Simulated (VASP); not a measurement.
These are LDA (Ceperley-Alder, Perdew-Zunger), VASP's LDA PAW potentials (set 64) (plane waves; VASP 6.6.1) values and carry that method's errors.

VASP input:

KPOINTS:
```
Automatic mesh
0
Gamma
5 5 7
0 0 0
```

POSCAR:
```
MnF2
1.0
  4.7556106240   0.0000000000   0.0000000000
  0.0000000000   4.7556106240   0.0000000000
  0.0000000000   0.0000000000   3.2197810740
Mn F
2 4
direct
  0.0000000000   0.0000000000   0.0000000000
  0.5000000000   0.5000000000   0.5000000000
  0.3022097106   0.3022097106   0.0000000000
  0.8022097106   0.1977902894   0.5000000000
  0.1977902894   0.8022097106   0.5000000000
  0.6977902894   0.6977902894   0.0000000000
```

INCAR:
```
SYSTEM = MnF2
PREC = Accurate
ENCUT = 620
EDIFF = 1E-6
NELM = 100
ALGO = Normal
LREAL = .FALSE.
LASPH = .TRUE.
ISMEAR = 0
SIGMA = 0.05
LMAXMIX = 4
ISPIN = 2
MAGMOM = 4.4 -4.4 -0.0 0.0 0.0 -0.0
LORBIT = 10
LWAVE = .FALSE.
LCHARG = .FALSE.
IBRION = 2
ISIF = 3
NSW = 40
EDIFFG = -0.02
PSTRESS = 50
```

POTCAR, in this order: Mn_pv F (LDA.64 set). Program: vasp_std.

Energy and stress use the plane-wave basis of the starting cell.

**Question.** Predict the energy per atom (σ→0), cell moment, volume per atom.

**Answer.** 
The energy per atom (σ→0) is -6.982 eV/atom. The cell moment is 0.00 μB. The volume per atom is 11.66 Å³/atom.

### OSZICAR
```
...
       N       E                     dE             d eps       ncg     rms          rms(c)
DAV:   1    -0.418925926705E+02    0.19447E-03   -0.20845E-01  3072   0.339E+00    0.288E-01
DAV:   2    -0.418923552890E+02    0.23738E-03   -0.62376E-03  3664   0.613E-01    0.174E-01
DAV:   3    -0.418921295852E+02    0.22570E-03   -0.24936E-04  3704   0.132E-01    0.920E-02
DAV:   4    -0.418920589161E+02    0.70669E-04   -0.10194E-04  3608   0.760E-02    0.299E-02
DAV:   5    -0.418920561906E+02    0.27255E-05   -0.18236E-05  3536   0.319E-02    0.142E-02
DAV:   6    -0.418920559924E+02    0.19813E-06   -0.83311E-07  1968   0.711E-03
   6 F= -.39709452E+02 E0= -.39709452E+02  d E =-.107377E-02  mag=     0.0000
```

The compound is MnF2 in the rutile structure. This run relaxes it under an external pressure of 5 GPa, so F and E0 in the last line of OSZICAR are enthalpies, with the pressure–volume term included. The energy per atom above leaves that term out. Symmetry was kept, so distortions that lower it aren't found.
